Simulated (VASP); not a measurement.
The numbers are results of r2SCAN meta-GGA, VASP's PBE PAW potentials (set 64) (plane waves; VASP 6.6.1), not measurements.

Gaps are without spin-orbit coupling.

Problem. Order these relaxed crystals by band gap, smallest first: C, Fd-3m (227); BeTe, P6_3mc (186); BAs, F-43m (216); SiS2, I-42d (122).

Solution. BAs, F-43m (216) (1.38 eV), BeTe, P6_3mc (186) (2.57 eV), SiS2, I-42d (122) (3.55 eV), C, Fd-3m (227) (4.33 eV)
